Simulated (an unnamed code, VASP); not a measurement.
## Nb2CS2 in VASP and in the unnamed code

```
Nb C S
1.0
     3.20158    0.00000    0.00000
    -1.60079    2.77265    0.00000
     0.00000    0.00000   36.06217
Nb C S
2 1 2
Direct
  0.33333 0.66667 0.50578
  0.66667 0.33333 0.43704
  0.00000 0.00000 0.47141
  0.00000 0.00000 0.55196
  0.00000 0.00000 0.39085
```

The cell was built by a generator and needn't be a form met in nature.

Alike in both runs: functional PBE; dispersion D3(BJ); k mesh 9 × 9 × 1; occupations gaussian, width 0.1 eV; no spin polarisation.

The unnamed code relaxed the structure, and its values are those at the end. VASP's run is a single point on that final structure, the one shown.

|  | VASP | unnamed code |
| --- | --- | --- |
| version | VASP 6.6.1 | unnamed code |
| potentials or method | VASP PAW PBE potentials, release 64 (Nb_sv, C, S) | scalar-relativistic, plane waves, PAW |
| plane-wave cutoff (eV) | 520 | 420 |
| valence electrons in the cell | 42 | 42 |

```csv
,VASP,unnamed code,unnamed code less VASP
gap on the k mesh at the Fermi level (eV),none,none,-
rms of the force components (eV/Å),0.017,0.003,-0.0139
```

A gap of «none» marks a metal or a gap that the smearing closes. The functional is the same, so the differences come from potentials, cutoffs and numerics. The unnamed code warned: «slab_cell_height_set».
